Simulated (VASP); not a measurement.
**AlCr2C: structure and properties in VASP**

Wanted: the relaxed cell of AlCr2C and its properties. The steps: full relaxation (r2SCAN + rVV10) and second relaxation. The start is a computed cell from the Materials Project.

Method: r2SCAN with rVV10, spin-polarised from a ferromagnetic start; plane waves and PAW (Al, Cr_pv, C), in VASP 6.6.1.

**1. The structure**

Before any relaxation, the start is as follows. It takes space group P6_3/mmc (No. 194, hexagonal). Conventional cell: a = 2.825 Å, b = 2.825 Å, c = 12.601 Å, α = 90.00°, β = 90.00°, γ = 120.00°. Nearest to Al lie 6 Cr at 2.64 Å and 6 Al at 2.83 Å. Nearest to Cr lie 3 C at 1.95 Å and 3 Al at 2.64 Å. Nearest to C lie 6 Cr at 1.95 Å. Farther neighbours are not listed.

**2. Full relaxation (r2SCAN + rVV10)**

The start need not lie at this functional's minimum. ISIF = 3 frees volume, shape and positions, and EDIFFG sets the threshold on forces and stress at which the search stops. r2SCAN adds the kinetic-energy density, costs more than a GGA and is run with LASPH. LUSE_VDW switches on a nonlocal correlation term for dispersion.

The input, INCAR:

```
SYSTEM = AlCr2C
PREC = Accurate
ENCUT = 520
EDIFF = 1E-06
NELM = 100
ISMEAR = 0
SIGMA = 0.05
LREAL = .FALSE.
ALGO = Normal
METAGGA = R2SCAN
LUSE_VDW = .TRUE.
IVDW_NL = 2
BPARAM = 11.95
CPARAM = 0.0093
LASPH = .TRUE.
NBANDS = 50
ISPIN = 2
MAGMOM = 0 0 3 3 3 3 0 0
LMAXMIX = 4
LORBIT = 11
LWAVE = .FALSE.
LCHARG = .FALSE.
KPAR = 4
IBRION = 2
NSW = 60
ISIF = 3
EDIFFG = -0.01
```

The input, POSCAR:

```
AlCr2C
1.0
    2.8251010646      0.0000000000      0.0000000000
   -1.4125505323      2.4466092902      0.0000000000
    0.0000000000      0.0000000000     12.6013736800
Al Cr C
2 4 2
Direct
    0.6666666700      0.3333333300      0.2500000000
    0.3333333300      0.6666666700      0.7500000000
    0.3333333300      0.6666666700      0.4149411600
    0.6666666700      0.3333333300      0.9149411600
    0.6666666700      0.3333333300      0.5850588400
    0.3333333300      0.6666666700      0.0850588400
    0.0000000000      0.0000000000      0.5000000000
    0.0000000000      0.0000000000      0.0000000000
```

The input, KPOINTS:

```
Automatic mesh
0
Gamma
9 9 2
0 0 0
```

PAW data sets: Al, Cr_pv and C (PBE family, release 64).

Command:

```sh
mpirun -np 4 vasp_std
```

The log of the run:

```text
[banner, memory and clock lines left out]
running    4 mpi-ranks, on    1 nodes
 distrk:  each k-point on    1 cores,    4 groups
 distr:  one band on    1 cores,    1 groups

 POSCAR found type information on POSCAR AlCrC
 POSCAR found :  3 types and       8 ions
|                                                                             |
|               ----> ADVICE to this user running VASP <----                  |
|                                                                             |
|     You have switched on vdW-DFT.                                           |
|     This routine was written and supplied by Jiri Klimes. We recommend      |
|     that you carefully read and cite the following publications:            |
|       J. Klimes, D.R. Bowler, A. Michelides                                 |
|          J. Phys.: Cond Matt. 22 022201 (2010)                              |
|       J. Klimes, D.R. Bowler, A. Michelides                                 |
|          Phys. Rev. B. 83, 195131 (2011)                                    |
|     and references therein.                                                 |
|                                                                             |

|                                                                             |
|               ----> ADVICE to this user running VASP <----                  |
|                                                                             |
|     You enforced a specific xc type in the INCAR file but a different       |
|     [... a line on the potential file left out ...]
|     I HOPE YOU KNOW WHAT YOU ARE DOING!                                     |
|                                                                             |

 LDA part: xc-table for (None), standard interpolation
 POSCAR, INCAR and KPOINTS ok, starting setup
 FFT: planning ... GRIDC
 FFT: planning ... GRID_SOFT
 FFT: planning ... GRID
 WAVECAR not read
 entering main loop
       N       E                     dE             d eps       ncg     rms          rms(c)
Total rVV10 correction in eV:      1.3343952    68.4304641
Total rVV10 correction in eV:      1.3343952    68.4304641
Total rVV10 correction in eV:      1.3343952    68.4304641
Total rVV10 correction in eV:      1.3343952    68.4304641
DAV:   1     0.735857107795E+03    0.73586E+03   -0.33290E+04  4808   0.143E+03
DAV:   2    -0.588630054397E+02   -0.79472E+03   -0.75341E+03  4810   0.456E+02
DAV:   3    -0.114459800130E+03   -0.55597E+02   -0.53312E+02  5392   0.130E+02
DAV:   4    -0.116333033229E+03   -0.18732E+01   -0.18590E+01  5442   0.220E+01
DAV:   5    -0.116393316302E+03   -0.60283E-01   -0.60168E-01  7302   0.344E+00    0.521E+01
Total rVV10 correction in eV:      1.2540674    68.4304617
Total rVV10 correction in eV:      1.2540674    68.4304617
Total rVV10 correction in eV:      1.2540674    68.4304617
Total rVV10 correction in eV:      1.2540674    68.4304617
DAV:   6    -0.920951964466E+02    0.24298E+02   -0.10530E+02  6058   0.818E+01    0.260E+01
Total rVV10 correction in eV:      1.2937752    68.4304614
Total rVV10 correction in eV:      1.2937752    68.4304614
Total rVV10 correction in eV:      1.2937752    68.4304614
Total rVV10 correction in eV:      1.2937752    68.4304614
DAV:   7    -0.918869831029E+02    0.20821E+00   -0.29241E+01  5490   0.400E+01    0.118E+01
Total rVV10 correction in eV:      1.2816274    68.4304617
Total rVV10 correction in eV:      1.2816274    68.4304617
Total rVV10 correction in eV:      1.2816274    68.4304617
Total rVV10 correction in eV:      1.2816274    68.4304617
DAV:   8    -0.921189045128E+02   -0.23192E+00   -0.23758E+00  5740   0.677E+00    0.577E+00
Total rVV10 correction in eV:      1.2699275    68.4304616
Total rVV10 correction in eV:      1.2699275    68.4304616
Total rVV10 correction in eV:      1.2699275    68.4304616
Total rVV10 correction in eV:      1.2699275    68.4304616
DAV:   9    -0.926089213337E+02   -0.49002E+00   -0.87010E-01  5888   0.586E+00    0.263E+00
Total rVV10 correction in eV:      1.2696645    68.4304616
Total rVV10 correction in eV:      1.2696645    68.4304616
Total rVV10 correction in eV:      1.2696645    68.4304616
Total rVV10 correction in eV:      1.2696645    68.4304616
DAV:  10    -0.928188889075E+02   -0.20997E+00   -0.13248E-01  5590   0.224E+00    0.270E+00
Total rVV10 correction in eV:      1.2697084    68.4304616
Total rVV10 correction in eV:      1.2697084    68.4304616
Total rVV10 correction in eV:      1.2697084    68.4304616
Total rVV10 correction in eV:      1.2697084    68.4304616
DAV:  11    -0.927729263753E+02    0.45963E-01   -0.10135E-02  5552   0.597E-01    0.271E+00
Total rVV10 correction in eV:      1.2697216    68.4304616
Total rVV10 correction in eV:      1.2697216    68.4304616
Total rVV10 correction in eV:      1.2697216    68.4304616
Total rVV10 correction in eV:      1.2697216    68.4304616
DAV:  12    -0.927741021956E+02   -0.11758E-02   -0.24905E-04  5758   0.931E-02    0.269E+00
Total rVV10 correction in eV:      1.2707014    68.4304616
Total rVV10 correction in eV:      1.2707014    68.4304616
Total rVV10 correction in eV:      1.2707014    68.4304616
Total rVV10 correction in eV:      1.2707014    68.4304616
DAV:  13    -0.927152497552E+02    0.58852E-01   -0.23845E-01  5680   0.268E+00    0.219E+00
Total rVV10 correction in eV:      1.2722438    68.4304616
Total rVV10 correction in eV:      1.2722438    68.4304616
Total rVV10 correction in eV:      1.2722438    68.4304616
Total rVV10 correction in eV:      1.2722438    68.4304616
DAV:  14    -0.926320123255E+02    0.83237E-01   -0.22342E-01  5842   0.259E+00    0.220E+00
Total rVV10 correction in eV:      1.2736262    68.4304616
Total rVV10 correction in eV:      1.2736262    68.4304616
Total rVV10 correction in eV:      1.2736262    68.4304616
Total rVV10 correction in eV:      1.2736262    68.4304616
DAV:  15    -0.925786593178E+02    0.53353E-01   -0.43072E-02  5848   0.109E+00    0.243E+00
Total rVV10 correction in eV:      1.2726011    68.4304617
Total rVV10 correction in eV:      1.2726011    68.4304617
Total rVV10 correction in eV:      1.2726011    68.4304617
Total rVV10 correction in eV:      1.2726011    68.4304617
DAV:  16    -0.926390418839E+02   -0.60383E-01   -0.20585E-02  5578   0.883E-01    0.212E+00
Total rVV10 correction in eV:      1.2714321    68.4304616
Total rVV10 correction in eV:      1.2714321    68.4304616
Total rVV10 correction in eV:      1.2714321    68.4304616
Total rVV10 correction in eV:      1.2714321    68.4304616
DAV:  17    -0.926997048886E+02   -0.60663E-01   -0.31368E-02  5886   0.984E-01    0.187E+00
Total rVV10 correction in eV:      1.2696109    68.4304616
[...]
Total rVV10 correction in eV:      1.2962997    68.4304639
Total rVV10 correction in eV:      1.2962997    68.4304639
DAV:   2    -0.935376533941E+02    0.37842E+00   -0.75419E+00  5436   0.211E+01    0.656E+00
Total rVV10 correction in eV:      1.2861926    68.4304639
Total rVV10 correction in eV:      1.2861926    68.4304639
Total rVV10 correction in eV:      1.2861926    68.4304639
Total rVV10 correction in eV:      1.2861926    68.4304639
DAV:   3    -0.930326916414E+02    0.50496E+00   -0.12649E+00  5460   0.878E+00    0.137E+00
Total rVV10 correction in eV:      1.2857132    68.4304639
Total rVV10 correction in eV:      1.2857132    68.4304639
Total rVV10 correction in eV:      1.2857132    68.4304639
Total rVV10 correction in eV:      1.2857132    68.4304639
DAV:   4    -0.930323574004E+02    0.33424E-03   -0.83010E-02  5598   0.126E+00    0.102E+00
Total rVV10 correction in eV:      1.2864203    68.4304639
Total rVV10 correction in eV:      1.2864203    68.4304639
Total rVV10 correction in eV:      1.2864203    68.4304639
Total rVV10 correction in eV:      1.2864203    68.4304639
DAV:   5    -0.930239995464E+02    0.83579E-02   -0.18055E-02  5356   0.944E-01    0.355E-01
Total rVV10 correction in eV:      1.2861798    68.4304639
Total rVV10 correction in eV:      1.2861798    68.4304639
Total rVV10 correction in eV:      1.2861798    68.4304639
Total rVV10 correction in eV:      1.2861798    68.4304639
DAV:   6    -0.930237528688E+02    0.24668E-03   -0.16923E-03  5922   0.264E-01    0.239E-01
Total rVV10 correction in eV:      1.2855729    68.4304639
Total rVV10 correction in eV:      1.2855729    68.4304639
Total rVV10 correction in eV:      1.2855729    68.4304639
Total rVV10 correction in eV:      1.2855729    68.4304639
DAV:   7    -0.930236636331E+02    0.89236E-04   -0.42867E-04  5206   0.144E-01    0.100E-01
Total rVV10 correction in eV:      1.2854481    68.4304639
Total rVV10 correction in eV:      1.2854481    68.4304639
Total rVV10 correction in eV:      1.2854481    68.4304639
Total rVV10 correction in eV:      1.2854481    68.4304639
DAV:   8    -0.930237076225E+02   -0.43989E-04   -0.54935E-05  5932   0.457E-02    0.386E-02
Total rVV10 correction in eV:      1.2854773    68.4304639
Total rVV10 correction in eV:      1.2854773    68.4304639
Total rVV10 correction in eV:      1.2854773    68.4304639
Total rVV10 correction in eV:      1.2854773    68.4304639
DAV:   9    -0.930237106529E+02   -0.30304E-05   -0.79640E-06  5340   0.207E-02    0.180E-02
Total rVV10 correction in eV:      1.2855297    68.4304639
Total rVV10 correction in eV:      1.2855297    68.4304639
Total rVV10 correction in eV:      1.2855297    68.4304639
Total rVV10 correction in eV:      1.2855297    68.4304639
DAV:  10    -0.930237144241E+02   -0.37711E-05   -0.33873E-06  4558   0.112E-02    0.502E-03
Total rVV10 correction in eV:      1.2855374    68.4304639
Total rVV10 correction in eV:      1.2855374    68.4304639
Total rVV10 correction in eV:      1.2855374    68.4304639
Total rVV10 correction in eV:      1.2855374    68.4304639
DAV:  11    -0.930237154968E+02   -0.10727E-05   -0.65480E-07  2540   0.482E-03    0.169E-03
Total rVV10 correction in eV:      1.2855383    68.4304639
Total rVV10 correction in eV:      1.2855383    68.4304639
Total rVV10 correction in eV:      1.2855383    68.4304639
Total rVV10 correction in eV:      1.2855383    68.4304639
DAV:  12    -0.930237152258E+02    0.27093E-06   -0.13060E-07  2420   0.187E-03
Total rVV10 correction in eV:      1.2855387    68.4304639
Total rVV10 correction in eV:      1.2855387    68.4304639
Total rVV10 correction in eV:      1.2855387    68.4304639
Total rVV10 correction in eV:      1.2855387    68.4304639
Total rVV10 correction in eV:      1.2855382    68.4304639
Total rVV10 correction in eV:      1.2855382    68.4304639
Total rVV10 correction in eV:      1.2855382    68.4304639
Total rVV10 correction in eV:      1.2855382    68.4304639
   2 F= -.93023715E+02 E0= -.93022553E+02  d E =0.613045E-02  mag=     3.8262
[...]
3 F= -.93040453E+02 E0= -.93039028E+02  d E =-.106072E-01  mag=     3.8150
 curvature:  -0.22 expect dE=-0.789E-03 dE for cont linesearch -0.575E-07
 trial: gam= 0.07670 g(F)=  0.346E-02 g(S)=  0.998E-04 ort =-0.111E-03 (trialstep = 0.889E+00)
 search vector abs. value=  0.383E-02
 bond charge predicted
       N       E                     dE             d eps       ncg     rms          rms(c)
Total rVV10 correction in eV:      1.2758243    68.4304623
Total rVV10 correction in eV:      1.2758243    68.4304623
Total rVV10 correction in eV:      1.2758243    68.4304623
Total rVV10 correction in eV:      1.2758243    68.4304623
DAV:   1    -0.930352085921E+02    0.52435E-02   -0.63571E-01  6554   0.150E+01    0.442E-01
Total rVV10 correction in eV:      1.2771242    68.4304630
Total rVV10 correction in eV:      1.2771242    68.4304630
Total rVV10 correction in eV:      1.2771242    68.4304630
Total rVV10 correction in eV:      1.2771242    68.4304630
DAV:   2    -0.930423309318E+02   -0.71223E-02   -0.88126E-02  4812   0.180E+00    0.295E-01
Total rVV10 correction in eV:      1.2769463    68.4304630
Total rVV10 correction in eV:      1.2769463    68.4304630
Total rVV10 correction in eV:      1.2769463    68.4304630
Total rVV10 correction in eV:      1.2769463    68.4304630
DAV:   3    -0.930420922522E+02    0.23868E-03   -0.28749E-03  5484   0.424E-01    0.115E-01
Total rVV10 correction in eV:      1.2771016    68.4304630
Total rVV10 correction in eV:      1.2771016    68.4304630
Total rVV10 correction in eV:      1.2771016    68.4304630
Total rVV10 correction in eV:      1.2771016    68.4304630
DAV:   4    -0.930420205782E+02    0.71674E-04   -0.47751E-04  5830   0.137E-01    0.727E-02
Total rVV10 correction in eV:      1.2770627    68.4304630
Total rVV10 correction in eV:      1.2770627    68.4304630
Total rVV10 correction in eV:      1.2770627    68.4304630
Total rVV10 correction in eV:      1.2770627    68.4304630
DAV:   5    -0.930420239597E+02   -0.33816E-05   -0.28535E-05  5914   0.366E-02    0.482E-02
Total rVV10 correction in eV:      1.2770228    68.4304630
Total rVV10 correction in eV:      1.2770228    68.4304630
Total rVV10 correction in eV:      1.2770228    68.4304630
Total rVV10 correction in eV:      1.2770228    68.4304630
DAV:   6    -0.930420310385E+02   -0.70788E-05   -0.63204E-06  5218   0.138E-02    0.319E-02
Total rVV10 correction in eV:      1.2769837    68.4304630
Total rVV10 correction in eV:      1.2769837    68.4304630
Total rVV10 correction in eV:      1.2769837    68.4304630
Total rVV10 correction in eV:      1.2769837    68.4304630
DAV:   7    -0.930420433030E+02   -0.12265E-04   -0.52352E-06  5142   0.162E-02    0.821E-03
Total rVV10 correction in eV:      1.2769652    68.4304630
Total rVV10 correction in eV:      1.2769652    68.4304630
Total rVV10 correction in eV:      1.2769652    68.4304630
Total rVV10 correction in eV:      1.2769652    68.4304630
DAV:   8    -0.930420488342E+02   -0.55311E-05   -0.13738E-06  3454   0.910E-03    0.246E-03
Total rVV10 correction in eV:      1.2769666    68.4304630
Total rVV10 correction in eV:      1.2769666    68.4304630
Total rVV10 correction in eV:      1.2769666    68.4304630
Total rVV10 correction in eV:      1.2769666    68.4304630
DAV:   9    -0.930420483496E+02    0.48451E-06   -0.24486E-07  2418   0.387E-03
Total rVV10 correction in eV:      1.2769665    68.4304630
Total rVV10 correction in eV:      1.2769665    68.4304630
Total rVV10 correction in eV:      1.2769665    68.4304630
Total rVV10 correction in eV:      1.2769665    68.4304630
Total rVV10 correction in eV:      1.2769670    68.4304630
Total rVV10 correction in eV:      1.2769670    68.4304630
Total rVV10 correction in eV:      1.2769670    68.4304630
Total rVV10 correction in eV:      1.2769670    68.4304630
   4 F= -.93042048E+02 E0= -.93040599E+02  d E =-.159550E-02  mag=     3.8100
 trial-energy change:   -0.001595  1 .order   -0.001533   -0.003158    0.000091
 step:   0.8661(harm=  0.8636)  dis= 0.00563  next Energy=   -93.042050 (dE=-0.160E-02)
 reached required accuracy - stopping structural energy minimisation
```

The job ended after 54 min (4 MPI ranks of AMD EPYC 7R43, shared host; peak memory 2.3 GiB; 3.5 h of CPU time).

The logs omit lines about the potential files and the build; timing stands in the text.

(Part 1 of 2 ends here.)

[Lines on the potential files, build, host, timing and source positions are cut from VASP's logs without a mark.]

[Logs are printed without paths, hosts, clocks, repeated set-up lines and the standing remarks that a program may print on its own settings, such as how far it seeks lower states.]

[Hosts, paths, dates, database ids (printed as entryN), source tags and the programs' standing remarks are cut or masked in the printed files.]

[A measured line is paired with the nearest computed mode of its activity, which favours agreement.]

[In band tables of VASP the shares of atoms and orbitals are scaled to a sum of 1 inside the atoms' spheres.]
